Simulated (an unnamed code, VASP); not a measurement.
# Ru (101) slab (three-index Miller notation): VASP beside the unnamed code, part 2 of 2

One calculation is typed for both programs; each brings its own data sets. How far apart do they land? The cell is taken from a series of runs on this material, whose earlier steps may have relaxed, scaled, displaced or heated it; both programs get it as it stands.

VASP 6.6.1 and the unnamed code.

So far: Set-up; VASP: single point, PBEsol.

**3. The unnamed code: single point, PBEsol**

Level of this step: the unnamed code beside VASP: Kohn-Sham DFT, plane waves, PBEsol (unnamed code).

The unnamed code runs on its default PAW (the set named soft_2) files.

The same cell, functional, mesh and smearing now go to the unnamed code, which takes its cutoff from its data sets.

input.yaml reads:

```yaml
crystal:
  lattice:
    - [5.06849, 0.0, 0.0]
    - [1.45432, 5.23162, 0.0]
    - [0.0, 0.0, 27.70807]
  atoms:
    - { symbol: Ru, position: [0.92261, 0.01871, 0.27325] }
    - { symbol: Ru, position: [0.46659, 0.38295, 0.28357] }
    - { symbol: Ru, position: [0.15378, 0.2112, 0.34393] }
    - { symbol: Ru, position: [0.69346, 0.07626, 0.35581] }
    - { symbol: Ru, position: [0.3886, 0.40257, 0.41937] }
    - { symbol: Ru, position: [0.92734, 0.26807, 0.4316] }
    - { symbol: Ru, position: [0.62068, 0.09475, 0.49356] }
    - { symbol: Ru, position: [0.15898, 0.46033, 0.50644] }
    - { symbol: Ru, position: [0.85232, 0.28701, 0.5684] }
    - { symbol: Ru, position: [0.39106, 0.15251, 0.58063] }
    - { symbol: Ru, position: [0.0862, 0.47882, 0.64419] }
    - { symbol: Ru, position: [0.62588, 0.34388, 0.65607] }
    - { symbol: Ru, position: [0.31307, 0.17213, 0.71643] }
    - { symbol: Ru, position: [0.85705, 0.03637, 0.72675] }
    - { symbol: Ru, position: [0.92261, 0.51871, 0.27325] }
    - { symbol: Ru, position: [0.46659, 0.88295, 0.28357] }
    - { symbol: Ru, position: [0.15378, 0.7112, 0.34393] }
    - { symbol: Ru, position: [0.69346, 0.57626, 0.35581] }
    - { symbol: Ru, position: [0.3886, 0.90257, 0.41937] }
    - { symbol: Ru, position: [0.92734, 0.76807, 0.4316] }
    - { symbol: Ru, position: [0.62068, 0.59475, 0.49356] }
    - { symbol: Ru, position: [0.15898, 0.96033, 0.50644] }
    - { symbol: Ru, position: [0.85232, 0.78701, 0.5684] }
    - { symbol: Ru, position: [0.39106, 0.65251, 0.58063] }
    - { symbol: Ru, position: [0.0862, 0.97882, 0.64419] }
    - { symbol: Ru, position: [0.62588, 0.84388, 0.65607] }
    - { symbol: Ru, position: [0.31307, 0.67213, 0.71643] }
    - { symbol: Ru, position: [0.85705, 0.53637, 0.72675] }
kpoints:
  mp_grid: { grid: [7, 7, 1] }
hamiltonian:
  xc: pbesol
scf:
  occupations: { method: fermi_dirac, width: 0.1 }
output:
  forces: true
```

Launch:

```console
dft run input.yaml --threads 6 --pin off --max-ram 102400MiB --backend cuda --events-out ev --progress --plain --runs-dir out
```

Numbers of over 12 decimals in the logs are rounded to 6 here.

The log of the run:

```text
Engine: dft, x86_64-unknown-linux-gnu
Pseudopotentials: kind: paw
Pseudopotential: Ru, paw, valence charge 16, recommended cutoff 420 eV (normal), Ru.paw
Functional definition: PBEsol
  exchange = pbesol_x
  correlation = pbesol_c
concurrent solve slots: 5 of 6 are kept, ahead of what memory takes: no pass of the eigensolver takes more rounds on 5
device memory: the entry about to start is reckoned to put 13.6 GiB on a device that reports 78.5 GiB free
GPU FFT provider: cuFFT
GPU libraries: cuBLAS 13.8.2, cuFFT 12.4.0, cuSOLVER 12.3.4
Crystal: 28 atoms, lattice volume = 734.719 Å³
Basis set: ecut = 420 eV, 14339 PW (Γ), exchange–correlation on 72×80×384 points (8 copies of the dense FFT grid, shifted against one another)
Bands: 269, of which v1, the nominal top of the filled ones, is band 224 counted from 1 (223 counted from 0)
Symmetry: 4 space group operations
Space group: P-1 (ITA 2), of the structure as read, at distance tolerance 9.0e-5 Å
k-points: 25 of 49
Non-local potential: Ru, projectors of the file, l = 0: 3, l = 1: 2, l = 2: 2, l = 3: 1
PAW form: soft (Blöchl's): semilocal exchange-correlation on the pseudo side does not see the compensation charge
PAW frozen core: Ru, regenerated for the run's functional, and the local potential with it (the file was generated under x = pbe(κ = 0.804, μ = 0.219515), c = pbe(β = 0.066725))
PAW one-centre angular grid: Ru, 590 points (default); XC on 64 Gauss nodes
Initial density: superposition of atomic densities (neutral atoms: chi_scale 0, normalization atom), corrected by the library's trained network
Initial wavefunctions: pseudopotential atomic-orbital guess
GPU buffer pool allocated for 276480 grid points (all kernels)
GPU transforms: local potential and band sums: pruned to the plane-wave sphere, on 36×40×192
Functional: x = pbesol(κ = 0.804, μ = 0.123457), c = pbesol(β = 0.046)
SCF iter   1: F=—  HF=-162851.399050 eV  |F-HF|=—  |Δ(HF+E_count)|=         —  Δρ=1.35e-2  dr2=1.28e1  ethr=1.77e-3  ⟨swp⟩=6.9  Hψ=26348  notcnv=0  defer=11
preconditioner: auto → LDOS  [metal: Δε(μ)=0.007 eV  Ē_g=4.520 eV  σ=0.100 eV  W_gap=0.02  n_scr=186 (ndim 8)  ℏωp=20.5 eV  f_vac=0.436  D(μ)=28.46/eV (n_scr^D=234)  β→1.0]
SCF iter   2: F=—  HF=-162851.239512 eV  |F-HF|=—  |Δ(HF+E_count)|=   1.60e-1  Δρ=7.32e-3  dr2=5.37e-1  ethr=1.77e-3  ⟨swp⟩=2.0  Hψ=8479  notcnv=0  defer=24
SCF iter   3: F=—  HF=-162851.152760 eV  |F-HF|=—  |Δ(HF+E_count)|=   8.68e-2  Δρ=1.79e-3  dr2=2.74e-2  ethr=1.20e-4  ⟨swp⟩=3.0  Hψ=15986  notcnv=0  defer=24
SCF iter   4: F=—  HF=-162851.148887 eV  |F-HF|=—  |Δ(HF+E_count)|=   3.87e-3  Δρ=2.90e-4  dr2=1.95e-3  ethr=6.11e-6  ⟨swp⟩=3.3  Hψ=15231  notcnv=0  defer=24
SCF iter   5: F=—  HF=-162851.145841 eV  |F-HF|=—  |Δ(HF+E_count)|=   3.05e-3  Δρ=1.13e-4  dr2=1.91e-4  ethr=4.35e-7  ⟨swp⟩=2.0  Hψ=9702  notcnv=0  defer=24
SCF iter   6: F=—  HF=-162851.145853 eV  |F-HF|=—  |Δ(HF+E_count)|=   1.28e-5  Δρ=6.09e-5  dr2=6.14e-5  ethr=4.27e-8  ⟨swp⟩=3.1  Hψ=13528  notcnv=0  defer=24
SCF iter   7: F=—  HF=-162851.147983 eV  |F-HF|=—  |Δ(HF+E_count)|=   2.13e-3  Δρ=2.20e-5  dr2=4.31e-6  ethr=1.37e-8  ⟨swp⟩=2.2  Hψ=9657  notcnv=0  defer=24
SCF iter   8: F=—  HF=-162851.147987 eV  |F-HF|=—  |Δ(HF+E_count)|=   3.31e-6  Δρ=8.31e-6  dr2=7.25e-7  ethr=9.63e-10  ⟨swp⟩=3.4  Hψ=14707  notcnv=0  defer=24
SCF iter   9: F=-162851.147988 eV  HF=-162851.147987 eV  |F-HF|=1.78e-7  |Δ(HF+E_count)|=   8.69e-7  Δρ=3.25e-6  dr2=9.49e-8  ethr=2.23e-11  ⟨swp⟩=3.6  Hψ=29143  notcnv=0
SCF 1 converged in 9 iterations: F = -162851.147988 eV  dr2 = 9.49e-8
  greatest PAW one-centre occupation: 0.999 electrons in one spin orbital (limit 2), on the Ru atom at site 27 (counted from 0), in its partial waves of l = 0
SCF converged after 9 iterations
Free energy (F): -162851.147988 eV
Harris-Foulkes:  -162851.147987 eV  (|F-HF|=1.78e-7)
Internal energy: -162850.193548 eV  (E = F + TS)
E sigma→0 (E₀):  -162850.670768 eV
Entropy (-TS):   -0.954439 eV (-34.087 meV/atom)
Fermi energy:    9.704946 eV
--- Per-component energies (eV) ---
  E_band       = -7611.114323
  E_kinetic    = 14370.439278
  E_local      = -773944.015035  (includes V_loc(G=0)·N_el)
  E_nonlocal   = 9662.200623
  E_hartree    = 377595.186395
  E_xc         = -5287.136356
  E_vxc        = -6658.755508  (∫ρ·V_xc dr)
  E_paw        = -95186.340229  (= ΣΔE_a)
  E_vpaw       = -6231.327414  (= ΣTr[D̂ρ^β])
  E_aug_tail   = -0.005774  (compensation charges beyond the density's cutoff)
  E_ewald      = 309932.385262
  E_core_change = 7.092287  (= ΣΔE_core)
  E_smearing   = -0.954439  (= −TS)
  E_closure    = -0.000000  (closes the sum)
  Σ components = -162851.147988   (vs F -162851.147988, Δ=0.00e0)
--- Forces (eV/Å), atoms counted from 1 ---
  atom   1  Ru    -0.09985281     0.02787773     0.53623291
  atom   2  Ru     0.11888965    -0.02843066     0.42038758
  atom   3  Ru    -0.02900409     0.00687779    -0.02821318
  atom   4  Ru     0.01688811    -0.00327589    -0.07650489
  atom   5  Ru     0.01891296    -0.00333829     0.03670297
  atom   6  Ru    -0.01441926     0.00296905     0.00650962
  atom   7  Ru     0.01532517    -0.00144418     0.01072988
  atom   8  Ru    -0.01532517     0.00144418    -0.01072988
  atom   9  Ru     0.01441926    -0.00296905    -0.00650962
  atom  10  Ru    -0.01891296     0.00333829    -0.03670297
  atom  11  Ru    -0.01688811     0.00327589     0.07650489
  atom  12  Ru     0.02900409    -0.00687779     0.02821318
  atom  13  Ru    -0.11888965     0.02843066    -0.42038758
  atom  14  Ru     0.09985281    -0.02787773    -0.53623291
  atom  15  Ru    -0.09985281     0.02787773     0.53623291
  atom  16  Ru     0.11888965    -0.02843066     0.42038758
  atom  17  Ru    -0.02900409     0.00687779    -0.02821318
  atom  18  Ru     0.01688811    -0.00327589    -0.07650489
  atom  19  Ru     0.01891296    -0.00333829     0.03670297
  atom  20  Ru    -0.01441926     0.00296905     0.00650962
  atom  21  Ru     0.01532517    -0.00144418     0.01072988
  atom  22  Ru    -0.01532517     0.00144418    -0.01072988
  atom  23  Ru     0.01441926    -0.00296905    -0.00650962
  atom  24  Ru    -0.01891296     0.00333829    -0.03670297
  atom  25  Ru    -0.01688811     0.00327589     0.07650489
  atom  26  Ru     0.02900409    -0.00687779     0.02821318
  atom  27  Ru    -0.11888965     0.02843066    -0.42038758
  atom  28  Ru     0.09985281    -0.02787773    -0.53623291
  max |Σ_I F_I| component: 2.78e-17 eV/Å
```

The job ended after 8.3 s (1 × NVIDIA H100 80GB HBM3 with 6 threads of AMD EPYC 7R13 (Zen 3), shared host; peak memory 1.2 GiB).

Reading the cycles: dr2 is the Hartree energy of the density residual (eV), the measure of convergence; HF is the Harris–Foulkes estimate of the energy, which meets the free energy F at convergence.

**4. Differences**

Known differences besides the potentials themselves: the data sets hold 448 valence electrons in the unnamed code (on its default PAW (the set named soft_2) files) and 392 in VASP; the cutoff is 420 eV in the unnamed code and 400 eV in VASP; the unnamed code makes its cores anew for this functional, VASP keeps those of its PBE data sets. Total energies have different zeros and are not compared.

Forces on 7 of the 28 atoms, those with the largest forces and the largest differences (eV/Å; atoms numbered as in POSCAR):

```tsv
atom	unnamed code x, y, z	VASP x, y, z
Ru1	-0.100, 0.028, 0.536	-0.096, 0.027, 0.521
Ru13	-0.119, 0.028, -0.420	-0.116, 0.027, -0.414
Ru14	0.100, -0.028, -0.536	0.096, -0.027, -0.521
Ru15	-0.100, 0.028, 0.536	-0.096, 0.027, 0.521
Ru16	0.119, -0.028, 0.420	0.116, -0.027, 0.414
Ru27	-0.119, 0.028, -0.420	-0.116, 0.027, -0.414
Ru28	0.100, -0.028, -0.536	0.096, -0.027, -0.521
```

The forces differ by 4.4 meV/Å r.m.s., which is 2.9 % of the r.m.s. force of 0.150 eV/Å (both taken over all components). Where the cell holds vacuum, a pressure given here is an average over it and none of the material.

**5. What came out**

```
r.m.s. force difference (single point, PBEsol) : 4.4 meV/Å
```

The r.m.s. force difference is 4.4 meV/Å (single point, PBEsol), within the 12 meV/Å picked in this series as the mark of a large difference. The data sets hold unlike numbers of valence electrons (448 in the unnamed code and 392 in VASP), so part of the differences may come from the potentials. How closely two codes agree says nothing of how well the functional describes the real material.

[Lines on the potential files, build, host, timing and source positions are cut from VASP's logs without a mark.]

[Logs are printed without paths, hosts, clocks, repeated set-up lines and the standing remarks that a program may print on its own settings, such as how far it seeks lower states.]

[Hosts, paths, dates, database ids (printed as entryN), source tags and the programs' standing remarks are cut or masked in the printed files.]

[VASP runs that did not converge can be left out without a line of their own.]
